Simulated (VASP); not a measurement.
Method: PBE GGA, VASP's PBE PAW potentials (set 64) (plane waves; VASP).

A VASP calculation is set up with these files.

### KPOINTS
```
Automatic mesh
0
Gamma
7 7 1
0 0 0
```

INCAR:
```
SYSTEM = Al3Sc(100) slab
PREC = Normal
ENCUT = 400
EDIFF = 1E-6
NELM = 100
ALGO = Normal
LREAL = .FALSE.
LASPH = .TRUE.
ISMEAR = 1
SIGMA = 0.1
GGA = PE
LMAXMIX = 4
LWAVE = .FALSE.
LCHARG = .FALSE.
NELMIN = 4
LDIPOL = .TRUE.
IDIPOL = 3
DIPOL = 0.5 0.5 0.5
LVHAR = .TRUE.
LORBIT = 11
```

**POSCAR**
```
Al3Sc(100) slab
1
    4.1069835801     0.0000000000     0.0000000000
    0.0000000000     4.1069835801     0.0000000000
    0.0000000000     0.0000000000    31.4534840039
Sc Al
4 12
Direct
  0.0000000000   0.0000000000   0.2708854150
  0.0000000000   0.0000000000   0.4017047426
  0.0000000000   0.0000000000   0.5324858878
  1.0000000000   0.0000000000   0.6624316902
  0.5000000000   0.5000000000   0.2733245291
  0.0000000000   0.5000000000   0.3357042608
  0.5000000000   0.0000000000   0.3357042608
  0.5000000000   0.5000000000   0.4023076594
  0.0000000000   0.5000000000   0.4671785713
  0.5000000000   0.0000000000   0.4671785713
  0.5000000000   0.5000000000   0.5324747731
  0.0000000000   0.5000000000   0.5976749977
  0.5000000000   0.0000000000   0.5976749977
  0.5000000000   0.5000000000   0.6641725081
  0.0000000000   0.5000000000   0.7295485676
  0.5000000000   0.0000000000   0.7295485676
```

POTCAR, in this order: Sc_sv Al (PBE.64 set). Program: vasp_std. Read from the step before: WAVECAR.

Output

### OUTCAR
```
 ion  position               nearest neighbor table
   1  0.000  0.000  0.271-   6 2.89   7 2.89   6 2.89   7 2.89   5 2.91   5 2.91   5 2.91   5 2.91
  LATTYP: Found a simple tetragonal cell.
 ALAT       =     4.1069835801
 C/A-ratio  =     7.6585365854
 Subroutine PRICEL returns:
 Original cell was already a primitive cell.
 Subroutine GETGRP returns: Found  8 space group operations
The static configuration has the point symmetry C_4v.
The dynamic configuration has the point symmetry C_4v.
 Subroutine INISYM returns: Found  8 space group operations
 Subroutine IBZKPT returns following result:
 Found     10 irreducible k-points:

 Following reciprocal coordinates:
            Coordinates               Weight
  0.000000  0.000000  0.000000      1.000000
  0.142857  0.000000  0.000000      4.000000
  0.285714  0.000000  0.000000      4.000000
  0.428571  0.000000  0.000000      4.000000
  0.142857  0.142857  0.000000      4.000000
  0.285714  0.142857  0.000000      8.000000
  0.428571  0.142857  0.000000      8.000000
  0.285714  0.285714  0.000000      4.000000
  0.428571  0.285714  0.000000      8.000000
...
```

### OSZICAR
```
       N       E                     dE             d eps       ncg     rms          rms(c)
DAV:   1    -0.743875003683E+02   -0.74388E+02   -0.26824E-02  1736   0.522E-01    0.218E-01
DAV:   2    -0.752950269657E+02   -0.90753E+00   -0.53771E+00  1760   0.728E+00    0.360E+00
DAV:   3    -0.743745536639E+02    0.92047E+00   -0.54230E+00  1752   0.636E+00    0.153E-01
DAV:   4    -0.743818128507E+02   -0.72592E-02   -0.70227E-02  1560   0.844E-01    0.614E-02
DAV:   5    -0.743820744526E+02   -0.26160E-03   -0.32407E-03  1456   0.264E-01    0.450E-02
DAV:   6    -0.743820653100E+02    0.91426E-05   -0.40692E-04  1432   0.109E-01    0.308E-02
DAV:   7    -0.743820112069E+02    0.54103E-04   -0.18689E-04  1376   0.581E-02    0.209E-02
DAV:   8    -0.743820130968E+02   -0.18899E-05   -0.15149E-05  1264   0.179E-02    0.183E-02
DAV:   9    -0.743820066009E+02    0.64959E-05   -0.94050E-06   848   0.141E-02    0.142E-02
DAV:  10    -0.743820048649E+02    0.17360E-05   -0.20256E-05  1336   0.176E-02    0.631E-03
DAV:  11    -0.743820047579E+02    0.10699E-06   -0.35045E-06   976   0.117E-02
   1 F= -.74382005E+02 E0= -.74380291E+02  d E =-.514015E-02
```

**OUTCAR**
```
------------------------ aborting loop because EDIFF is reached ----------------------------------------
  FORCE on cell =-STRESS in cart. coord.  units (eV):
  Direction    XX          YY          ZZ          XY          YZ          ZX
  --------------------------------------------------------------------------------------
  Total       -3.7735061     -3.7735061      0.9235334      0.0000000      0.0000000     -0.0000000
  in kB      -11.3956983    -11.3956983      2.7889998      0.0000000      0.0000000     -0.0000000
  external PRESSURE =      -6.6674656 kB  Pullay stress =       0.0000000 kB
  volume of cell :      530.54
      direct lattice vectors                 reciprocal lattice vectors
     4.106983580  0.000000000  0.000000000     0.243487703  0.000000000  0.000000000
     0.000000000  4.106983580  0.000000000     0.000000000  0.243487703  0.000000000
     0.000000000  0.000000000 31.453484004     0.000000000  0.000000000  0.031792980
 POSITION                                       TOTAL-FORCE (eV/Angst)
 -----------------------------------------------------------------------------------
      0.00000      0.00000      8.52029        -0.000000      0.000000     -0.015705
      0.00000      0.00000     12.63501         0.000000      0.000000      0.012517
      0.00000      0.00000     16.74854         0.000000      0.000000     -0.015054
      0.00000      0.00000     20.83578         0.000000      0.000000      0.026925
      2.05349      2.05349      8.59701         0.000000     -0.000000     -0.020408
      0.00000      2.05349     10.55907         0.000000     -0.000000     -0.002431
      2.05349      0.00000     10.55907        -0.000000      0.000000     -0.002431
      2.05349      2.05349     12.65398         0.000000      0.000000     -0.026565
      0.00000      2.05349     14.69439         0.000000      0.000000     -0.024552
      2.05349      0.00000     14.69439         0.000000      0.000000     -0.024552
      2.05349      2.05349     16.74819         0.000000      0.000000     -0.013798
      0.00000      2.05349     18.79896         0.000000      0.000000      0.023336
      2.05349      0.00000     18.79896         0.000000      0.000000      0.023336
      2.05349      2.05349     20.89054         0.000000     -0.000000      0.013593
      0.00000      2.05349     22.94684         0.000000      0.000000      0.022895
      2.05349      0.00000     22.94684         0.000000      0.000000      0.022895
 -----------------------------------------------------------------------------------
    total drift:                                0.000000      0.000000      0.002957
  FREE ENERGIE OF THE ION-ELECTRON SYSTEM (eV)
  ---------------------------------------------------
  free  energy   TOTEN  =       -74.3820047579 eV

  energy  without entropy=      -74.3768646068  energy(sigma->0) =      -74.38029137

 total charge

# of ion       s       p       d       tot
------------------------------------------
    1        2.185   6.101   1.128   9.414
    2        2.184   6.136   1.262   9.583
    3        2.184   6.138   1.274   9.596
    4        2.192   6.139   1.239   9.570
    5        0.459   0.355   0.000   0.814
    6        0.416   0.377   0.000   0.793
    7        0.416   0.377   0.000   0.793
    8        0.424   0.370   0.000   0.794
    9        0.417   0.376   0.000   0.793
   10        0.417   0.376   0.000   0.793
   11        0.421   0.372   0.000   0.793
   12        0.418   0.375   0.000   0.794
   13        0.418   0.375   0.000   0.794
   14        0.429   0.363   0.000   0.791
   15        0.445   0.310   0.000   0.755
   16        0.445   0.310   0.000   0.755
--------------------------------------------------
tot         13.870  28.853   4.904  47.627
```
(Selected blocks of OUTCAR.)

The cell is a thin slab with vacuum, built from Al3Sc (L1_2): (100) face.
